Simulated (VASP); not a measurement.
# Be3Pd (P6/mmm) in VASP: further runs

Runs on Be3Pd. Level: PBE. Tasks: single point, relaxation of cell and atoms.

All numbers are computed with VASP 6.6.1; they aren't measurements. Logs are shortened: lines on timing, memory, paths and dates and some standing lists are left out, and cuts for length are marked.

## 1. The cell of the first run

Symmetry: P6/mmm, No. 191, hexagonal system. Conventional cell: a = 3.965 Å, b = 3.965 Å, c = 4.324 Å, α = 90.00°, β = 90.00°, γ = 120.00°. Within 2.9 Å of Be (site symmetry 6/mmm) lie 2 Pd at 2.16 Å. Be (site symmetry -6m2) has 3 Be at 2.29 Å and 3 Pd at 2.29 Å within 3.0 Å. Within 2.9 Å of Pd (site symmetry 6/mmm) lie 8 Be at 2.16 to 2.29 Å.

## 2. Single point, PBE

The input, INCAR:

```
SYSTEM = Be3Pd
ALGO = Normal
EDIFF = 1E-6
ENCUT = 600
GGA = PE
GGA_COMPAT = .False.
ISIF = 2
ISMEAR = 0
LASPH = .True.
LCHARG = .True.
LELF = .True.
LREAL = .False.
LVHAR = .True.
LWAVE = .False.
NBANDS = 16
NELM = 120
PREC = Accurate
SIGMA = 0.1
```

The input, KPOINTS:

```
k-points
0
Gamma
  15 15 12
  0 0 0
```

The input, POSCAR:

```
Be3Pd
1.0
    3.9650100346      0.0000000000      0.0000000000
   -1.9825050173      3.4337994162      0.0000000000
    0.0000000000      0.0000000000      4.3237482177
Be Pd
3 1
Direct
    0.0000000000      0.0000000000      0.5000000000
    0.3333333333      0.6666666667      0.0000000000
    0.6666666667      0.3333333333      0.0000000000
    0.0000000000      0.0000000000      0.0000000000
```

Potentials or basis: VASP PAW PBE potentials, release 64 (Be, Pd).

On the command line:

```bash
$ cat potpaw_PBE.64/Be/POTCAR potpaw_PBE.64/Pd/POTCAR > POTCAR
$ mpirun -np 1 vasp_std > vasp.out
```

OUTCAR:

```text
SYSTEM = Be3Pd
   EDIFF = 1E-6
   ENCUT = 600
   GGA = PE
   ISIF = 2
   ISMEAR = 0
   LASPH = .True.
   LREAL = .False.
   NELM = 120
   PREC = Accurate

 ion  position               nearest neighbor table
   1  0.000  0.000  0.500-   4 2.16   4 2.16
   2  0.333  0.667  0.000-   3 2.29   4 2.29   3 2.29   4 2.29   4 2.29   3 2.29
   3  0.667  0.333  0.000-   2 2.29   4 2.29   2 2.29   4 2.29   4 2.29   2 2.29
   4  0.000  0.000  0.000-   1 2.16   1 2.16   3 2.29   2 2.29   2 2.29   3 2.29   3 2.29   2 2.29

  LATTYP: Found a hexagonal cell.
 ALAT       =     3.9650100346
 C/A-ratio  =     1.0904759837

  Lattice vectors:

 A1 = (   3.9650100346,   0.0000000000,   0.0000000000)
 A2 = (  -1.9825050173,   3.4337994162,   0.0000000000)
 A3 = (   0.0000000000,   0.0000000000,   4.3237482177)

Analysis of symmetry for initial positions (statically):
=====================================================================
 Subroutine PRICEL returns:
 Original cell was already a primitive cell.

 Routine SETGRP: Setting up the symmetry group for a
 hexagonal supercell.

 Subroutine GETGRP returns: Found 24 space group operations
 (whereof 24 operations were pure point group operations)
 out of a pool of 24 trial point group operations.

The static configuration has the point symmetry D_6h.

Analysis of symmetry for dynamics (positions and initial velocities):
=====================================================================
 Subroutine PRICEL returns:
 Original cell was already a primitive cell.

 Routine SETGRP: Setting up the symmetry group for a
 hexagonal supercell.

 Subroutine GETGRP returns: Found 24 space group operations
 (whereof 24 operations were pure point group operations)
 out of a pool of 24 trial point group operations.

The dynamic configuration has the point symmetry D_6h.

 Subroutine INISYM returns: Found 24 space group operations
 (whereof 24 operations are pure point group operations),
 and found     1 'primitive' translations

----------------------------------------------------------------------------------------

                                     Primitive cell

  volume of cell :      58.8680

  direct lattice vectors                    reciprocal lattice vectors
     3.965010035  0.000000000  0.000000000     0.252206171  0.145611301  0.000000000
    -1.982505017  3.433799416  0.000000000     0.000000000  0.291222602  0.000000000
     0.000000000  0.000000000  4.323748218     0.000000000  0.000000000  0.231280812

  length of vectors
     3.965010035  3.965010035  4.323748218     0.291222602  0.291222602  0.231280812

  position of ions in fractional coordinates (direct lattice)
     0.000000000  0.000000000  0.500000000
     0.333333333  0.666666667  0.000000000
     0.666666667  0.333333333  0.000000000
     0.000000000  0.000000000  0.000000000

  ion indices of the primitive-cell ions
   primitive index   ion index
                 1           1
                 2           2
                 3           3
                 4           4

----------------------------------------------------------------------------------------

 KPOINTS: k-points

Automatic generation of k-mesh.
 Grid dimensions read from file:
 generate k-points for:   15   15   12

 Generating k-lattice:

  Cartesian coordinates                     Fractional coordinates (reciprocal lattice)
     0.016813745  0.009707420  0.000000000     0.066666667  0.000000000  0.000000000
     0.000000000  0.019414840  0.000000000     0.000000000  0.066666667  0.000000000
     0.000000000  0.000000000  0.019273401     0.000000000  0.000000000  0.083333333

  Length of vectors
     0.019414840  0.019414840  0.019273401

  Shift w.r.t. Gamma in fractional coordinates (k-lattice)
     0.000000000  0.000000000  0.000000000

 Subroutine IBZKPT returns following result:
 ===========================================

 Found    189 irreducible k-points:

 Following reciprocal coordinates:
            Coordinates               Weight
  0.000000  0.000000  0.000000      1.000000
  0.066667  0.000000  0.000000      6.000000
  0.133333  0.000000  0.000000      6.000000
  0.200000  0.000000  0.000000      6.000000
  0.266667  0.000000  0.000000      6.000000
  0.333333  0.000000  0.000000      6.000000
[... 16 lines left out ...]
  0.333333  0.200000  0.000000     12.000000
  0.400000  0.200000  0.000000      6.000000
 [... further k-points ...]
   k-points           NKPTS =    189   k-points in BZ     NKDIM =    189   number of bands    NBANDS=     16
   number of dos      NEDOS =    301   number of ions     NIONS =      4
   total plane-waves  NPLWV =  36864
   dimension x,y,z NGX =    32 NGY =   32 NGZ =   36
   dimension x,y,z NGXF=    64 NGYF=   64 NGZF=   72
   ions per type =               3   1
   NGX,Y,Z   is equivalent  to a cutoff of  13.42, 13.42, 13.84 a.u.
   NGXF,Y,Z  is equivalent  to a cutoff of  26.83, 26.83, 27.68 a.u.
 SYSTEM =  Be3Pd
   PREC   = accura    normal or accurate (medium, high low for compatibility)
   ISTART =      0    job   : 0-new  1-cont  2-samecut
   ICHARG =      2    charge: 1-file 2-atom 10-const
   ISPIN  =      1    spin polarized calculation?
   LNONCOLLINEAR =      F non collinear calculations
   LSORBIT =      F    spin-orbit coupling
   LASPH  =      T    aspherical Exc in radial PAW
   ENCUT  =  600.0 eV  44.10 Ry    6.64 a.u.   7.92  7.92  8.64*2*pi/ulx,y,z
   NELM   =    120;   NELMIN=  2; NELMDL= -5     # of ELM steps
   EDIFF  = 0.1E-05   stopping-criterion for ELM
   LREAL  =      F    real-space projection
   EDIFFG = 0.1E-04   stopping-criterion for IOM
   NSW    =      0    number of steps for IOM
   IBRION =     -1    ionic relax: 0-MD 1-quasi-New 2-CG
   NFREE  =      0    steps in history (QN), initial steepest desc. (CG)
   ISIF   =      2    stress and relaxation
   ISYM   =      2    0-nonsym 1-usesym 2-fastsym
   POTIM  = 0.5000    time-step for ionic-motion
   TEBEG  =    0.0;   TEEND  =   0.0 temperature during run
   PSTRESS=    0.0 pullay stress
   NELECT =      16.0000    total number of electrons
   NUPDOWN=      -1.0000    fix difference up-down
   EMIN   =  10.00;   EMAX   =-10.00  energy-range for DOS
   EFERMI =   0.00;   METHOD = LEGACY
   ISMEAR =     0;   SIGMA  =   0.10  broadening in eV -4-tet -1-fermi 0-gaus
   EFERMI_NEDOS =   21; number of points for ismear=-14 and -15
   IALGO  =     38    algorithm
   IMIX   =      4    mixing-type and parameters
     AMIX     =   0.40;   BMIX     =  1.00
     AMIX_MAG =   1.60;   BMIX_MAG =  1.00
  volume/ion in A,a.u.               =      14.72        99.32
  Fermi-wavevector in a.u.,A,eV,Ry     =   1.060445  2.003951 15.300354  1.124544
  Thomas-Fermi vector in A             =   2.195827
   LORBIT       =      0    0 simple, 1 ext, 2 COOP (PROOUT), +10 PAW based schemes
   GGA     = PE    functional components
   LHFCALC =     F    Hartree Fock is set to
   AEXX    =    0.0000 exact exchange contribution
   IVDW    =     0    specifies the selected vdW correction
   LEPSILON=     F    determine dielectric tensor
   LRPA    =     F    only Hartree local field effects (RPA)
 non-spin polarized calculation
 Gauss-broadening in eV      SIGMA  =   0.10
  energy-cutoff  :      600.00
  volume of cell :       58.87
 maximum number of plane-waves:      1986
 NGX is ok and might be reduce to    32
   NGX = 15   NGY = 15   NGZ = 17

 number of electron      15.9999997 magnetization

 Free energy of the ion-electron system (eV)
  ---------------------------------------------------
  ext. energy  EPLUGINS =         0.00000000
  ---------------------------------------------------
  free energy    TOTEN  =       -15.51384679 eV

  energy without entropy =      -15.50835233  energy(sigma->0) =      -15.51109956

 E-fermi :   4.0089     XC(G=0):  -9.4746

 val. band max:        3.9975023739   @ k =   0.2667   0.1333   0.2500
 cond. band min:       4.0188485235   @ k =   0.2667   0.0000   0.3333
 fundamental gap:      0.0213461496
 Fermi energy:         4.0089418487

 k-point     1 :       0.0000    0.0000    0.0000
  band No.  band energies     occupation
      1      -3.5420      2.00000
      2      -0.9952      2.00000
      3      -0.9077      2.00000
      4      -0.9077      2.00000
      5       0.6192      2.00000
      6       0.6192      2.00000
[... 8 lines left out ...]
     15      12.1979      0.00000
     16      12.1979      0.00000

 k-point     2 :       0.0667    0.0000    0.0000
  band No.  band energies     occupation
      1      -3.4905      2.00000
      2      -0.9866      2.00000
      3      -0.9047      2.00000
      4      -0.8702      2.00000
      5       0.5772      2.00000
      6       0.6153      2.00000
[... 8 lines left out ...]
     15      12.1641      0.00000
     16      12.2503      0.00000

 k-point     3 :       0.1333    0.0000    0.0000
  band No.  band energies     occupation
      1      -3.3375      2.00000
      2      -0.9680      2.00000
      3      -0.8890      2.00000
      4      -0.7594      2.00000
      5       0.4714      2.00000
      6       0.6044      2.00000
[... 8 lines left out ...]
     15      12.0576      0.00000
     16      12.2743      0.00000

 k-point     4 :       0.2000    0.0000    0.0000
  band No.  band energies     occupation
      1      -3.0887      2.00000
      2      -0.9547      2.00000
      3      -0.8462      2.00000
      4      -0.5815      2.00000
      5       0.3406      2.00000
      6       0.5883      2.00000
[... 8 lines left out ...]
     15      11.4305      0.00000
     16      12.6934      0.00000
[... 324 lines left out ...]
 k-point    22 :       0.2667    0.2000    0.0000
  band No.  band energies     occupation
      1      -1.8237      2.00000
      2      -0.8291      2.00000
      3      -0.7613      2.00000
      4       0.1083      2.00000
      5       0.3268      2.00000
      6       0.4329      2.00000
[... 8 lines left out ...]
     15      11.2753      0.00000
     16      12.9289      0.00000

 k-point    23 :       0.3333    0.2000    0.0000
  band No.  band energies     occupation
      1      -1.4499      2.00000
      2      -0.8102      2.00000
      3      -0.6404      2.00000
      4       0.0912      2.00000
      5       0.3947      2.00000
      6       0.4988      2.00000
[... 8 lines left out ...]
     15      11.3298      0.00000
     16      13.7871      0.00000

 k-point    24 :       0.4000    0.2000    0.0000
  band No.  band energies     occupation
      1      -1.3018      2.00000
      2      -0.7976      2.00000
      3      -0.4997      2.00000
      4       0.0866      2.00000
      5       0.3330      2.00000
      6       0.3801      2.00000
[... 8 lines left out ...]
     15      11.3324      0.00000
     16      14.5087      0.00000

 [... further k-points ...]
[... 5 lines left out ...]
  --------------------------------------------------------------------------------------
  -------------------------------------------------------------------------------------
  Total       -0.0085321     -0.0085321      0.0332810      0.0000000     -0.0000000      0.0000000
  in kB       -0.2322134     -0.2322134      0.9057887      0.0000000     -0.0000000      0.0000000
  external PRESSURE =       0.1471206 kB  Pullay stress =       0.0000000 kB

 VOLUME and BASIS-vectors are now :
 -----------------------------------------------------------------------------
  energy-cutoff  :      600.00
  volume of cell :       58.87
      direct lattice vectors                 reciprocal lattice vectors
     3.965010035  0.000000000  0.000000000     0.252206171  0.145611301  0.000000000
    -1.982505017  3.433799416  0.000000000     0.000000000  0.291222602  0.000000000
     0.000000000  0.000000000  4.323748218     0.000000000  0.000000000  0.231280812

 POSITION                                       TOTAL-FORCE (eV/Angst)
 -----------------------------------------------------------------------------------
      0.00000      0.00000      2.16187        -0.000000      0.000000      0.000000
     -0.00000      2.28920      0.00000         0.000000      0.000000      0.000000
      1.98251      1.14460      0.00000         0.000000      0.000000     -0.000000
      0.00000      0.00000      0.00000        -0.000000      0.000000      0.000000
 -----------------------------------------------------------------------------------
    total drift:                                0.000000     -0.000000     -0.000000

  FREE ENERGIE OF THE ION-ELECTRON SYSTEM (eV)
  ---------------------------------------------------
  free  energy   TOTEN  =       -15.5138467879 eV

  energy  without entropy=      -15.5083523323  energy(sigma->0) =      -15.51109956
```

Run time: 63 s. Hardware: 1 thread of Intel Xeon 6975P-C (Granite Rapids), shared host; peak memory 0.35 GiB.

What came out:

| Item | Value |
| --- | --- |
| Free energy | -15.5138 eV |
| Pressure | 0.0 GPa |
| Band gap on the k mesh | zero (band 8 reaches 8.80 eV, above the bottom of band 9 at 2.83 eV) |

(Part 1 of 2 ends here.)
